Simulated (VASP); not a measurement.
Method: PBEsol GGA, VASP's PBE PAW potentials (set 64) (plane waves; VASP).

Gaps are without spin-orbit coupling.

* **volume per atom**: 19.68 Å^3/atom
* **band gap (over mesh and band path)**: 1.07 eV
* **smallest direct gap (over mesh and band path)**: 1.23 eV

**Question.** Which relaxed crystal gives these values?
(A) ZrS2, P-3m1 (164)
(B) ZnGeP2, I-42d (122)
(C) MnAlF5, Immm (71)
(D) CuGaSe2, I-42d (122)

**Answer.** B, ZnGeP2, I-42d (122)
